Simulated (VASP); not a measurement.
Input of a VASP 6.6.1 run:

The input INCAR:

```
PREC = Accurate
ENCUT = 700
EDIFF = 1E-6
ISMEAR = 0
SIGMA = 0.05
LREAL = False
LASPH = True
NELM = 100
ALGO = Fast
ISIF = 2
LWAVE = False
LCHARG = False
```

File KPOINTS:

```
Automatic mesh
0
Gamma
  6 6 6
```

Contents of POSCAR:

```
HfO2
1.0
    0.0000000000      2.6000000000      2.6000000000
    2.6000000000      0.0000000000      2.6000000000
    2.6000000000      2.6000000000      0.0000000000
Hf O
1 2
Direct
    0.0000000000      0.0000000000      0.0000000000
    0.2500000000      0.2500000000      0.2500000000
    0.7500000000      0.7500000000      0.7500000000
```

Potentials or basis: VASP PAW LDA potentials, release 64 (Hf_pv, O).

The run is started by

```bash
$ cat potpaw_LDA.64/Hf_pv/POTCAR potpaw_LDA.64/O/POTCAR > POTCAR
$ mpirun -np 1 vasp_std > vasp.out
```

(1) What does it give for the band gap on the k mesh?

(2) What does it give for the pressure?

Results:

(1) 3.40 eV, direct.

(2) -28.5 GPa.

Caveat: the pressure on the cell as given is tens of GPa; spin-orbit coupling is left out, which moves the levels of the heavy elements.

Timing: the LDA single point behind this (3 atoms in its input) took 11 s of wall time on one MPI rank of Intel Xeon Platinum 8259CL (Skylake/Cascade Lake). The host was shared, so the time is rough.
